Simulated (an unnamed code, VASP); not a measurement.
# TiW (Ti-W-W-Ti stack, (111) layers) in two plane-wave programs, part 2 of 3

One calculation is typed for both programs; each brings its own data sets. How far apart do they land? The cell is taken from a series of runs on this material, whose earlier steps may have relaxed, scaled, displaced or heated it; both programs get it as it stands.

VASP 6.6.1 and the unnamed code.

So far: Set-up; the unnamed code: zone-centre phonons, PBEsol.

### Step 3. VASP: zone-centre phonons, PBEsol

Level of this step: PBEsol; plane waves and PAW (Ti_sv, W) (VASP).

The same cell, functional, mesh and smearing now go to VASP, with its own data sets.

Lines of VASP's logs that name or quote its potential files are left out.

Input file INCAR:

```
SYSTEM = TiW
PREC = Accurate
ENCUT = 600
EDIFF = 1E-08
NELM = 120
ISMEAR = 1
SIGMA = 0.2
LREAL = .FALSE.
ALGO = Normal
GGA = PS
NBANDS = 24
LASPH = .TRUE.
LORBIT = 11
LWAVE = .FALSE.
LCHARG = .FALSE.
ISIF = 2
IBRION = 8
GGA_COMPAT = .FALSE.
NELMDL = -8
KPAR = 2
```

Input file POSCAR:

```
TiW
1.0
    2.7605067240      0.0000000000      0.0000000000
   -1.3802533620      2.3906689503      0.0000000000
    0.0000000000      0.0000000000     37.5918017562
Ti W
2 2
Direct
    0.0000000000      0.0000000000      0.1419822621
    0.0000000000      0.0000000000      0.3340763242
    0.3333333333      0.6666666667      0.2058158707
    0.6666666667      0.3333333333      0.2702427156
```

Input file KPOINTS:

```
Automatic mesh
0
Gamma
6 6 1
0 0 0
```

The projector-augmented-wave data sets are Ti_sv and W (PBE family, release 64).

Command:

```bash
$ mpirun -np 2 vasp_std
```

The program printed:

```text
[banner, memory and clock lines left out]
running    2 mpi-ranks, on    1 nodes
 distrk:  each k-point on    1 cores,    2 groups
 distr:  one band on    1 cores,    1 groups

 POSCAR found type information on POSCAR TiW
 POSCAR found :  2 types and       4 ions
|                                                                             |
|               ----> ADVICE to this user running VASP <----                  |
|                                                                             |
|     You enforced a specific xc type in the INCAR file but a different       |
|     [... a line on the potential file left out ...]
|     I HOPE YOU KNOW WHAT YOU ARE DOING!                                     |
|                                                                             |

 LDA part: xc-table for (Slater+PW92), standard interpolation
 POSCAR, INCAR and KPOINTS ok, starting setup
 FFT: planning ... GRIDC
 FFT: planning ... GRID_SOFT
 FFT: planning ... GRID
 WAVECAR not read
 entering main loop
       N       E                     dE             d eps       ncg     rms          rms(c)
DAV:   1     0.324100988004E+03    0.32410E+03   -0.18657E+04   416   0.142E+03
DAV:   2    -0.230604311713E+00   -0.32433E+03   -0.31437E+03   400   0.380E+02
DAV:   3    -0.400668268666E+02   -0.39836E+02   -0.38069E+02   616   0.116E+02
DAV:   4    -0.455052616511E+02   -0.54384E+01   -0.53793E+01   512   0.360E+01
DAV:   5    -0.459464422619E+02   -0.44118E+00   -0.44004E+00   536   0.933E+00
DAV:   6    -0.459578305357E+02   -0.11388E-01   -0.11381E-01   528   0.183E+00
DAV:   7    -0.459581238417E+02   -0.29331E-03   -0.29328E-03   528   0.243E-01
DAV:   8    -0.459581322060E+02   -0.83644E-05   -0.83637E-05   528   0.433E-02    0.309E+01
DAV:   9    -0.550353989708E+02   -0.90773E+01   -0.98365E+01   520   0.514E+01    0.239E+01
DAV:  10    -0.674809908660E+02   -0.12446E+02   -0.41217E+02   560   0.869E+01    0.241E+01
DAV:  11    -0.431658408454E+02    0.24315E+02   -0.10370E+02   464   0.380E+01    0.114E+01
DAV:  12    -0.415245653346E+02    0.16413E+01   -0.16993E+01   496   0.155E+01    0.556E+00
DAV:  13    -0.415230897974E+02    0.14755E-02   -0.86750E-01   488   0.526E+00    0.356E+00
DAV:  14    -0.414947770782E+02    0.28313E-01   -0.64690E-02   512   0.129E+00    0.326E+00
[...]
DAV:  31    -0.414247870800E+02   -0.90420E-06   -0.12599E-08   296   0.569E-04    0.187E-04
DAV:  32    -0.414247880226E+02   -0.94261E-06   -0.28689E-08   304   0.488E-04    0.186E-04
DAV:  33    -0.414247881801E+02   -0.15756E-06   -0.17300E-09   264   0.309E-04    0.179E-04
DAV:  34    -0.414247883809E+02   -0.20072E-06   -0.17093E-09   272   0.188E-04    0.475E-05
DAV:  35    -0.414247885455E+02   -0.16467E-06   -0.22074E-09   256   0.181E-04    0.509E-05
DAV:  36    -0.414247886028E+02   -0.57301E-07   -0.23698E-10   240   0.999E-05    0.605E-05
DAV:  37    -0.414247886225E+02   -0.19641E-07    0.16439E-10   232   0.111E-04    0.352E-05
DAV:  38    -0.414247886315E+02   -0.89876E-08    0.34779E-10   216   0.658E-05
   1 F= -.41424789E+02 E0= -.41426721E+02  d E =0.579832E-02
 Linear response reoptimize wavefunctions to high precision
DAV:   1    -0.414247886343E+02   -0.28513E-08    0.44510E-10   216   0.407E-05
DAV:   2    -0.414247886343E+02   -0.18190E-10    0.45683E-10   216   0.168E-05
 Linear response DOF=           4
 Linear response progress:
[...]
RMM:   4    -0.448915080698E+00   -0.76539E-03   -0.81766E-03  2290   0.361E-01    0.846E-02
RMM:   5    -0.449085088081E+00   -0.17001E-03   -0.10284E-03  2316   0.131E-01    0.344E-02
RMM:   6    -0.449535415815E+00   -0.45033E-03   -0.26820E-04  2355   0.621E-02    0.145E-02
RMM:   7    -0.449781081303E+00   -0.24567E-03   -0.46280E-05  2145   0.342E-02    0.143E-02
RMM:   8    -0.450177752956E+00   -0.39667E-03   -0.12388E-05  2046   0.200E-02    0.252E-03
RMM:   9    -0.450204334649E+00   -0.26582E-04   -0.43053E-06  2422   0.914E-03    0.109E-03
RMM:  10    -0.450211227390E+00   -0.68927E-05    0.22975E-08  2396   0.467E-03    0.602E-04
RMM:  11    -0.450212739399E+00   -0.15120E-05   -0.76285E-07  2371   0.255E-03    0.322E-04
RMM:  12    -0.450214233127E+00   -0.14937E-05   -0.14138E-07  2457   0.144E-03    0.128E-04
RMM:  13    -0.450215564327E+00   -0.13312E-05   -0.44513E-07  2438   0.824E-04    0.690E-05
RMM:  14    -0.450214870548E+00    0.69378E-06   -0.37861E-07  2462   0.492E-04    0.355E-05
RMM:  15    -0.450214601928E+00    0.26862E-06   -0.45945E-07  2466   0.304E-04    0.170E-05
RMM:  16    -0.450214825825E+00   -0.22390E-06   -0.32185E-07  2473   0.195E-04    0.956E-06
RMM:  17    -0.450215076410E+00   -0.25058E-06   -0.32520E-07  2414   0.134E-04    0.536E-06
RMM:  18    -0.450215036905E+00    0.39505E-07   -0.23794E-07  2459   0.927E-05    0.225E-06
RMM:  19    -0.450214996265E+00    0.40640E-07   -0.24785E-07  2465   0.686E-05    0.232E-06
RMM:  20    -0.450215000333E+00   -0.40679E-08   -0.18718E-07  2343   0.522E-05    0.252E-06
RMM:  21    -0.450214990505E+00    0.98281E-08   -0.18504E-07  2277   0.433E-05    0.723E-06
RMM:  22    -0.450214976165E+00    0.14340E-07   -0.15184E-07  2270   0.364E-05    0.647E-06
RMM:  23    -0.450214975211E+00    0.95440E-09   -0.14299E-07  2265   0.317E-05    0.654E-06
RMM:  24    -0.450214969925E+00    0.52854E-08   -0.11976E-07  2025   0.281E-05    0.765E-06
 first order change of Fermi-energy   0.16264E-03
 force on displaced ion       1 direction 1 :   0.917  -0.000  -0.000
 Linear response progress:
  Degree of freedom:   2/  4
       N       E                     dE             d eps       ncg     rms          rms(c)
RMM:   1    -0.945154197767E+00   -0.94515E+00    0.24763E+01   339   0.122E+02
RMM:   2    -0.899890376949E+00    0.45264E-01   -0.32113E-01   549   0.354E+00    0.302E-01
RMM:   3    -0.922143123734E+00   -0.22253E-01   -0.60135E-02   643   0.109E+00    0.141E+00
RMM:   4    -0.902268858654E+00    0.19874E-01   -0.21218E-02   649   0.598E-01    0.193E-01
RMM:   5    -0.904319618526E+00   -0.20508E-02   -0.65292E-03   689   0.446E-01    0.386E-01
RMM:   6    -0.903415399031E+00    0.90422E-03   -0.22307E-03   655   0.283E-01    0.185E-01
RMM:   7    -0.903338751690E+00    0.76647E-04   -0.82585E-04   770   0.128E-01    0.344E-02
RMM:   8    -0.903600951016E+00   -0.26220E-03   -0.18378E-04   750   0.606E-02    0.257E-02
RMM:   9    -0.903674010926E+00   -0.73060E-04   -0.40077E-05   778   0.277E-02    0.495E-03
RMM:  10    -0.903731574326E+00   -0.57563E-04   -0.12053E-05   790   0.131E-02    0.221E-03
RMM:  11    -0.903759017732E+00   -0.27443E-04    0.17791E-07   816   0.620E-03    0.199E-03
RMM:  12    -0.903777300014E+00   -0.18282E-04   -0.17777E-06   791   0.337E-03    0.942E-04
RMM:  13    -0.903785247871E+00   -0.79479E-05   -0.89351E-07   814   0.213E-03    0.217E-04
RMM:  14    -0.903786658162E+00   -0.14103E-05   -0.15293E-06   843   0.126E-03    0.748E-05
[...]
RMM:  34    -0.903780463046E+00   -0.25091E-08   -0.23564E-07   706   0.554E-05    0.622E-06
RMM:  35    -0.903780462197E+00    0.84877E-09   -0.20440E-07   572   0.504E-05    0.710E-06
RMM:  36    -0.903780462238E+00   -0.41581E-10   -0.18647E-07   482   0.465E-05    0.851E-06
RMM:  37    -0.903780462053E+00    0.18540E-09   -0.16097E-07   572   0.433E-05    0.950E-06
RMM:  38    -0.903780462046E+00    0.65367E-11   -0.15275E-07   450   0.401E-05    0.105E-05
RMM:  39    -0.903780461698E+00    0.34890E-09   -0.12871E-07   454   0.374E-05    0.113E-05
RMM:  40    -0.903780460056E+00    0.16414E-08   -0.11990E-07   523   0.351E-05    0.115E-05
RMM:  41    -0.903780458082E+00    0.19740E-08   -0.10589E-07   613   0.332E-05    0.112E-05
 first order change of Fermi-energy   0.15449E+00
 force on displaced ion       1 direction 3 :  -0.000   0.000  -6.164
 Linear response progress:
  Degree of freedom:   3/  4
       N       E                     dE             d eps       ncg     rms          rms(c)
RMM:   1    -0.105587322321E+00   -0.10559E+00   -0.80849E-02  1635   0.124E+00
RMM:   2    -0.105512685390E+00    0.74637E-04   -0.55944E-03  1737   0.307E-01    0.140E-01
RMM:   3    -0.104647101309E+00    0.86558E-03   -0.12878E-03  2028   0.117E-01    0.805E-02
RMM:   4    -0.104109811802E+00    0.53729E-03   -0.67487E-04  1861   0.101E-01    0.263E-02
RMM:   5    -0.104162744564E+00   -0.52933E-04   -0.11683E-04  2179   0.338E-02    0.541E-02
RMM:   6    -0.104130304009E+00    0.32441E-04   -0.29473E-05  2138   0.212E-02    0.143E-02
RMM:   7    -0.104128071288E+00    0.22327E-05   -0.17656E-05  1982   0.200E-02    0.912E-03
RMM:   8    -0.104125055561E+00    0.30157E-05   -0.10538E-05  1921   0.925E-03    0.140E-03
RMM:   9    -0.104123780200E+00    0.12754E-05   -0.40092E-06  2311   0.389E-03    0.116E-03
RMM:  10    -0.104122713298E+00    0.10669E-05   -0.14188E-06  2334   0.176E-03    0.552E-04
RMM:  11    -0.104121938528E+00    0.77477E-06   -0.13020E-06  2250   0.101E-03    0.192E-04
RMM:  12    -0.104121818668E+00    0.11986E-06    0.37553E-07  2232   0.599E-04    0.107E-04
RMM:  13    -0.104121730179E+00    0.88490E-07   -0.55300E-07  2456   0.331E-04    0.848E-05
RMM:  14    -0.104121710991E+00    0.19188E-07    0.39978E-08  2400   0.186E-04    0.324E-05
RMM:  15    -0.104121733035E+00   -0.22044E-07   -0.16045E-07  2347   0.116E-04    0.983E-06
RMM:  16    -0.104121738026E+00   -0.49905E-08    0.40495E-08  2493   0.704E-05    0.354E-06
 first order change of Fermi-energy  -0.57078E-04
 force on displaced ion       3 direction 1 :   1.013  -0.002  -0.001
 Linear response progress:
  Degree of freedom:   4/  4
       N       E                     dE             d eps       ncg     rms          rms(c)
RMM:   1    -0.170106562995E+00   -0.17011E+00   -0.84847E-02   665   0.162E+00
RMM:   2    -0.166848088173E+00    0.32585E-02   -0.63543E-03   630   0.408E-01    0.233E-01
RMM:   3    -0.206719566719E+00   -0.39871E-01   -0.10489E-02   727   0.471E-01    0.192E+00
RMM:   4    -0.167963319277E+00    0.38756E-01   -0.89223E-03   711   0.376E-01    0.298E-01
RMM:   5    -0.166556380235E+00    0.14069E-02   -0.42124E-03   704   0.285E-01    0.135E-01
RMM:   6    -0.166626440959E+00   -0.70061E-04   -0.80843E-04   686   0.125E-01    0.784E-02
RMM:   7    -0.166545395375E+00    0.81046E-04   -0.26724E-04   647   0.795E-02    0.276E-02
RMM:   8    -0.166565738589E+00   -0.20343E-04   -0.54097E-05   705   0.360E-02    0.321E-02
RMM:   9    -0.166555389195E+00    0.10349E-04   -0.26108E-05   723   0.183E-02    0.117E-02
RMM:  10    -0.166547561063E+00    0.78281E-05   -0.12944E-05   779   0.808E-03    0.931E-03
RMM:  11    -0.166547694883E+00   -0.13382E-06    0.37697E-06   793   0.403E-03    0.193E-03
RMM:  12    -0.166547566009E+00    0.12887E-06   -0.23767E-07   785   0.177E-03    0.662E-04
RMM:  13    -0.166547808294E+00   -0.24228E-06    0.99852E-07   801   0.103E-03    0.273E-04
RMM:  14    -0.166548034978E+00   -0.22668E-06   -0.67330E-07   800   0.512E-04    0.114E-04
RMM:  15    -0.166548119023E+00   -0.84045E-07    0.28822E-07   795   0.356E-04    0.555E-05
RMM:  16    -0.166548151063E+00   -0.32040E-07   -0.16740E-08   809   0.187E-04    0.297E-05
RMM:  17    -0.166548186335E+00   -0.35273E-07    0.12416E-07   759   0.133E-04    0.306E-05
RMM:  18    -0.166548161413E+00    0.24922E-07    0.28726E-08   826   0.779E-05    0.133E-05
RMM:  19    -0.166548158201E+00    0.32123E-08    0.65123E-08   798   0.511E-05    0.871E-06
 first order change of Fermi-energy   0.11810E+00
 force on displaced ion       3 direction 3 :   0.000   0.000 -14.889
 Linear response finished
```

[end of part 2 of 3]

[Lines on the potential files, build, host, timing and source positions are cut from VASP's logs without a mark.]

[Logs are printed without paths, hosts, clocks, repeated set-up lines and the standing remarks that a program may print on its own settings, such as how far it seeks lower states.]

[Hosts, paths, dates, database ids (printed as entryN), source tags and the programs' standing remarks are cut or masked in the printed files.]

[VASP runs that did not converge can be left out without a line of their own.]
